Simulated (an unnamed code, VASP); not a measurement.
# Hf (dimer Hf chain) in two plane-wave programs, part 2 of 2

Wanted: the spread between two codes on one cell, functional and k mesh. The structure shown is the end of the unnamed-code relaxation below.

VASP 6.6.1 and the unnamed code.

So far: The structure; the unnamed code: relaxation, PBE; VASP: single point, PBE; Side by side; the unnamed code: relaxation, RPBE.

### 6. VASP: single point, RPBE

Level of this step: RPBE, zero-moment start; plane waves and PAW (Hf_pv) (VASP).

The same cell, functional, mesh and smearing now go to VASP, with its own data sets.

Input file INCAR:

```
SYSTEM = Hf
PREC = Accurate
ENCUT = 500
EDIFF = 1E-06
NELM = 200
ISMEAR = -1
SIGMA = 0.05
LREAL = .FALSE.
ALGO = Normal
GGA = RP
NBANDS = 17
ISPIN = 2
MAGMOM = 0 0
LASPH = .TRUE.
LMAXMIX = 4
LORBIT = 11
LWAVE = .FALSE.
LCHARG = .FALSE.
ISIF = 2
GGA_COMPAT = .FALSE.
KPAR = 2
```

Input file POSCAR:

```
Hf
1.0
    7.5000000000      0.0000000000      0.0000000000
    0.0000000000      7.5000000000      0.0000000000
    0.0000000000      0.0000000000      5.3810452892
Hf
2
Direct
    0.5000000000      0.5000000000      0.0021353277
    0.5000000000      0.5000000000      0.4478646723
```

Input file KPOINTS:

```
Automatic mesh
0
Gamma
1 1 13
0 0 0
```

The projector-augmented-wave data sets are Hf_pv (PBE family, release 64).

Started as:

```sh
$ mpirun -np 2 vasp_std
```

Numbers of over 12 decimals in the logs are rounded to 6 here.

The log of the run:

```text
[banner, memory and clock lines left out]
running    2 mpi-ranks, on    1 nodes
[...]
|                                                                             |
|               ----> ADVICE to this user running VASP <----                  |
|                                                                             |
|     You enforced a specific xc type in the INCAR file but a different       |
|     [... a line on the potential file left out ...]
|     I HOPE YOU KNOW WHAT YOU ARE DOING!                                     |
|                                                                             |

 LDA part: xc-table for (Slater+PW92), standard interpolation
 POSCAR, INCAR and KPOINTS ok, starting setup
[...]
entering main loop
       N       E                     dE             d eps       ncg     rms          rms(c)
DAV:   1     0.337713117090E+02    0.33771E+02   -0.99003E+03   668   0.815E+02
DAV:   2    -0.725042165923E+01   -0.41022E+02   -0.39359E+02   724   0.129E+02
DAV:   3    -0.124230534088E+02   -0.51726E+01   -0.49580E+01   595   0.280E+01
DAV:   4    -0.126240572343E+02   -0.20100E+00   -0.19961E+00   756   0.554E+00
[...]
DAV:  20    -0.112316027629E+02    0.21519E-05   -0.10606E-04   476   0.529E-02    0.610E-04
DAV:  21    -0.112315941082E+02    0.86547E-05   -0.37478E-05   476   0.306E-02    0.298E-04
DAV:  22    -0.112315941634E+02   -0.55225E-07   -0.66743E-06   462   0.126E-02
   1 F= -.11231594E+02 E0= -.11229118E+02  d E =-.495319E-02  mag=     0.0000
```

Hardware: 2 MPI ranks of AMD EPYC 9R14 (Zen 4), shared host.

From OUTCAR (step 6):

```text
  Total       -0.5947998     -0.5947998     -0.4287048      0.0000000      0.0000000      0.0000000
  in kB       -3.1484166     -3.1484166     -2.2692366      0.0000000      0.0000000      0.0000000
  external PRESSURE =      -2.8553566 kB  Pullay stress =       0.0000000 kB

 POSITION                                       TOTAL-FORCE (eV/Angst)
 -----------------------------------------------------------------------------------
      3.75000      3.75000      0.01149         0.000000      0.000000      0.160105
      3.75000      3.75000      2.40998         0.000000      0.000000     -0.160105
 -----------------------------------------------------------------------------------
    total drift:                                0.000000      0.000000      0.000000

  FREE ENERGIE OF THE ION-ELECTRON SYSTEM (eV)
  ---------------------------------------------------
  free  energy   TOTEN  =       -11.2315941634 eV

  energy  without entropy=      -11.2266409772  energy(sigma->0) =      -11.22911757

 magnetization (x)
# of ion       s       p       d       tot
------------------------------------------
    1        0.000  -0.000   0.000   0.000
    2        0.000  -0.000   0.000   0.000
--------------------------------------------------
tot          0.000  -0.000   0.000   0.000

[... 3 further parts left out ...]
[key lines of the parts left out:]
E-fermi :  -1.8601
```

### 7. Comparison

What differs besides the data sets and the points named for the pairs above, as far as they apply: the data sets hold 52 valence electrons in the unnamed code (on its default PAW (the set named soft_2) files) and 20 in VASP; the unnamed code makes its cores anew for this functional, VASP keeps those of its PBE data sets. Total energies have different zeros and are not compared.

Compared:

| quantity | unnamed code | VASP | difference |
| --- | --- | --- | --- |
| pressure (GPa) | -0.21 | -0.29 | +0.08 |

Forces (eV/Å; atoms numbered as in POSCAR):

| atom | unnamed code x, y, z | VASP x, y, z |
| --- | --- | --- |
| Hf1 | 0.000, 0.000, -0.004 | 0.000, 0.000, 0.160 |
| Hf2 | 0.000, 0.000, 0.004 | 0.000, 0.000, -0.160 |

The forces differ by 95 meV/Å r.m.s., where the r.m.s. force is 0.002 eV/Å in the unnamed code and 0.092 eV/Å in VASP: the atoms lie near their places of rest in the unnamed code, so a percentage would say little (all taken over all components).

### 8. The unnamed code: relaxation, LDA

This run makes the geometry at which the two programs are then compared. The cell compared in this pair holds 288.96 Å³, against 302.68 Å³ for the pair before.

The structure compared here is the end of the unnamed-code relaxation.

Input file input.yaml:

```yaml
crystal:
  lattice:
    - [7.5, 0.0, 0.0]
    - [0.0, 7.5, 0.0]
    - [0.0, 0.0, 6.65]
  atoms:
    - { symbol: Hf, position: [0.5, 0.5, 0.0], spin: 1.0 }
    - { symbol: Hf, position: [0.5, 0.5, 0.45], spin: 1.0 }
magnetization:
  spin_polarized: true
kpoints:
  mp_grid: { grid: [1, 1, 13] }
scf:
  occupations: { method: fermi_dirac, width: 0.05 }
hamiltonian:
  xc: lda
relax:
  cell: { fix: [a, b, alpha, beta, gamma] }
  max_steps: 60
```

Started as:

```sh
$ dft run input.yaml --threads 4 --pin off --max-ram 8192MiB --backend cpu --events-out ev --progress --plain --runs-dir out
```

The log of the run:

```text
[...]
Crystal: 2 atoms, lattice volume = 374.062 Å³
Basis set: ecut = 420 eV, 7343 PW (Γ)
Bands: 33, of which v1, the nominal top of the filled ones, is band 26 counted from 1 (25 counted from 0)
Symmetry: 16 space group operations
[...]
k-points: 7 of 13
[...]
Starting moments: Σ|m| = 2 μB on 2 of 2 sites
[...]
0.000000       0.000000       0.008208
  P = ⅓ Tr σ = -0.2554 GPa (-2.554 kbar)
--- Relaxed structure (9 steps of the walk, 9 accepted, 1 SCFs on fresh bases) ---
[...]
cell:  # Å, volume = 288.9565 Å³
    - [7.5, 0.0, 0.0]
    - [0.0, 7.5, 0.0]
    - [0.0, 0.0, 5.137004]
  atoms:
    - { symbol: Hf, position: [0.5, 0.5, -0.00303285] }
    - { symbol: Hf, position: [0.5, 0.5, 0.453033] }
[key lines of the parts left out:]
SCF converged after 7 iterations
Magnetization: 0.0000 μB (26.0000 up, 26.0000 down)
Free energy (F): -30944.675811 eV
Fermi energy:    0.105669 eV
```

The job ended after 44 s (4 threads of Arm Neoverse V1, shared host).

### 9. VASP: single point, LDA

The same cell, functional (in two slightly different forms), mesh and smearing now go to VASP, with its own data sets.

Edit INCAR of step 6 so:

```diff
@@ -9,3 +9,3 @@
 ALGO = Normal
-GGA = RP
+GGA = CA
 NBANDS = 17
```

Input file POSCAR:

```
Hf
1.0
    7.5000000000      0.0000000000      0.0000000000
    0.0000000000      7.5000000000      0.0000000000
    0.0000000000      0.0000000000      5.1370042262
Hf
2
Direct
    0.5000000000      0.5000000000      0.9969671524
    0.5000000000      0.5000000000      0.4530328476
```

KPOINTS is that of step 6.

Potentials, in the order of the species: Hf_pv (LDA family, release 64).

Started as:

```sh
$ mpirun -np 2 vasp_std
```

The log of the run:

```text
[banner, memory and clock lines left out]
running    2 mpi-ranks, on    1 nodes
[...]
LDA part: xc-table for (Slater(with rela. corr.)+CA(PZ))
 , standard interpolation
 POSCAR, INCAR and KPOINTS ok, starting setup
[...]
entering main loop
       N       E                     dE             d eps       ncg     rms          rms(c)
DAV:   1     0.352965957940E+02    0.35297E+02   -0.98227E+03   660   0.818E+02
DAV:   2    -0.840779676539E+01   -0.43704E+02   -0.41814E+02   709   0.136E+02
DAV:   3    -0.140296339839E+02   -0.56218E+01   -0.55181E+01   609   0.291E+01
DAV:   4    -0.142393112012E+02   -0.20968E+00   -0.20551E+00   726   0.554E+00
[...]
DAV:  15    -0.123854318207E+02   -0.17032E-04   -0.49533E-06   663   0.486E-03    0.199E-02
DAV:  16    -0.123854448312E+02   -0.13010E-04   -0.65219E-06   510   0.531E-03    0.609E-03
DAV:  17    -0.123854450970E+02   -0.26585E-06   -0.32558E-07   271   0.223E-03
   1 F= -.12385445E+02 E0= -.12370482E+02  d E =-.299254E-01  mag=     0.0000
```

Parts of OUTCAR (step 9):

```text
  Total       -0.7134287     -0.7134287     -0.3361937      0.0000000      0.0000000      0.0000000
  in kB       -3.9557487     -3.9557487     -1.8640938      0.0000000      0.0000000      0.0000000
  external PRESSURE =      -3.2585304 kB  Pullay stress =       0.0000000 kB

 POSITION                                       TOTAL-FORCE (eV/Angst)
 -----------------------------------------------------------------------------------
      3.75000      3.75000      5.12142         0.000000     -0.000000      0.161860
      3.75000      3.75000      2.32723         0.000000      0.000000     -0.161860
 -----------------------------------------------------------------------------------
    total drift:                                0.000000      0.000000      0.000000

  FREE ENERGIE OF THE ION-ELECTRON SYSTEM (eV)
  ---------------------------------------------------
  free  energy   TOTEN  =       -12.3854450970 eV

  energy  without entropy=      -12.3555197118  energy(sigma->0) =      -12.37048240

 magnetization (x)
# of ion       s       p       d       tot
------------------------------------------
    1        0.000   0.000   0.000   0.000
    2        0.000   0.000   0.000   0.000
--------------------------------------------------
tot          0.000   0.000   0.000   0.000

[... 1 part as in an earlier step ...]

[... 2 further parts left out ...]
[key lines of the parts left out:]
E-fermi :  -2.1998
```

### 10. Differences

What differs besides the data sets and the points named for the pairs above, as far as they apply: the two LDA forms differ slightly; the data sets hold 52 valence electrons in the unnamed code (on its default PAW (the set named soft_2) files) and 20 in VASP; VASP's log shows a relativistic correction to its local exchange, the unnamed code's none. Total energies have different zeros and are not compared.

Both answers:

| quantity | unnamed code | VASP | difference |
| --- | --- | --- | --- |
| pressure (GPa) | -0.26 | -0.33 | +0.07 |

Forces (eV/Å; atoms numbered as in POSCAR):

| atom | unnamed code x, y, z | VASP x, y, z |
| --- | --- | --- |
| Hf1 | 0.000, 0.000, -0.006 | 0.000, 0.000, 0.162 |
| Hf2 | 0.000, 0.000, 0.006 | 0.000, 0.000, -0.162 |

The forces differ by 97 meV/Å r.m.s., where the r.m.s. force is 0.004 eV/Å in the unnamed code and 0.093 eV/Å in VASP: the atoms lie near their places of rest in the unnamed code, so a percentage would say little (all taken over all components).

### 11. Results

```json
{
 "r.m.s. force difference (single point, PBE)": "94 meV/Å",
 "r.m.s. force difference (single point, RPBE)": "95 meV/Å",
 "r.m.s. force difference (single point, LDA)": "97 meV/Å"
}
```

**Reading.** The r.m.s. force difference is 97 meV/Å (single point, LDA), beyond the 12 meV/Å picked in this series as the mark of a large difference. The data sets hold unlike numbers of valence electrons (52 in the unnamed code and 20 in VASP), so part of the differences may come from the potentials. What causes the difference of the single point, PBE pair stays open here. What causes the difference of the single point, RPBE pair stays open here. What causes the difference of the single point, LDA pair stays open here. 5 further pairs of this series are not shown here. Such differences can come from data sets, numerical settings and the points named under the comparisons, not from the functional's error against experiment.

[Lines on the potential files, build, host, timing and source positions are cut from VASP's logs without a mark.]

[Logs are printed without paths, hosts, clocks, repeated set-up lines and the standing remarks that a program may print on its own settings, such as how far it seeks lower states.]

[Hosts, paths, dates, database ids (printed as entryN), source tags and the programs' standing remarks are cut or masked in the printed files.]

[VASP runs that did not converge can be left out without a line of their own.]
